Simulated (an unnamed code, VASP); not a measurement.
## CaNiH3 in VASP and in the unnamed code

INCAR

```
ALGO     = Normal         # electronic algorithm
DIPOL    = 0.5 0.5 0.506
EDIFF    = 1E-7           # SCF threshold, eV
EFIELD   = 0.169        
ENCUT    = 520            # plane-wave cutoff, eV
GGA      = CA             # functional
IDIPOL   = 3            
ISIF     = 2              # what is computed and relaxed
ISMEAR   = -1             # smearing method
LASPH    = True           # aspherical terms in the spheres
LCHARG   = True           # write CHGCAR
LDIPOL   = True         
LELF     = True           # ELF
LREAL    = False          # projectors in reciprocal space
LVACPOTAV= True         
LVHAR    = True         
LWAVE    = False          # write WAVECAR
NBANDS   = 20             # bands
NELM     = 100            # most SCF steps
PREC     = Accurate       # precision mode
SIGMA    = 0.1            # smearing width, eV
```

File KPOINTS:

```
k-points
0
Gamma
  5 5 1
```

File POSCAR:

```
CaNiH3
1.0
   -3.5929390000      0.0000000000      0.0000000000
    0.0041870000      3.5812440000      0.0000000000
    0.0000000000      0.0000000000    -18.8263774100
H Ca Ni
3 1 1
Direct
    0.9818290000      0.9827790000      0.4514941900
    0.9899540000      0.4928520000      0.5424183300
    0.5080060000      0.0030240000      0.5485058100
    0.4634680000      0.4844690000      0.4524249400
    0.9999820000      0.0181630000      0.5370375900
```

Input for the unnamed code:

```yaml
crystal:
  lattice:
    - [3.592939, 0.0, 0.0]
    - [-0.004187, -3.581244, 0.0]
    - [0.0, 0.0, 18.82637741]
  atoms:
    - { symbol: H, position: [0.018171, 0.017221, 0.54850581] }
    - { symbol: H, position: [0.010046, 0.507148, 0.45758167] }
    - { symbol: H, position: [0.491994, 0.996976, 0.45149419] }
    - { symbol: Ca, position: [0.536532, 0.515531, 0.54757506] }
    - { symbol: Ni, position: [1.8e-05, 0.981837, 0.46296241] }
kpoints:
  mp_grid: { grid: [5, 5, 1], shift: [0.0, 0.0, 0.0] }
magnetization:
  spin_polarized: false
scf:
  occupations: { method: fermi_dirac }
  lower_state_search: "off"
  max_iter: 200
hamiltonian:
  pseudopotentials: { kind: paw }
  xc: lda
efield:
  axis: 3
  dipole_correction: true
  amplitude: -0.169
basis:
  ecutwfc: 420
  fft_grid_basis: typed
output:
  forces: true
  stress: true
  eigenvalues: true
  bader: true
  populations: true
  elf: true
  write_potential: true
  volumetric_format: npy
  dos:
    e_range: [-12, 8]
    de: 0.05
    projected: { site_lists: { Ca: [Ca], H: [H], Ni: [Ni] } }
    method: { smearing: { sigma: 0.1, scheme: gaussian } }
  write_potential_components: true
checkpoint:
  read: saved_state
```

The cell was built by a generator and needn't be a form met in nature.

Alike in both runs: task single point; functional LDA; k mesh 5 × 5 × 1; no spin polarisation.

|  | VASP | unnamed code |
| --- | --- | --- |
| version | VASP 6.6.1 | unnamed code |
| potentials or method | VASP PAW LDA potentials, release 64 (H, Ca_sv, Ni) | PAW plane waves |
| plane-wave cutoff (eV) | 520 | 420 |
| occupations | fermi-dirac, width 0.1 eV | fermi-dirac |
| valence electrons in the cell | 23 | 31 |

The unnamed code gave:

- rms of the force components (eV/Å): 0.472

Q: What did VASP give for the same quantities?

A: rms of the force components (eV/Å): 0.468.

The two sets of potentials don't hold the same shells in valence. The unnamed code warned: «xc_potential_rough_in_thin_density».

Spin polarisation is off, so any magnetic state and its effect on volume and gap are missing.
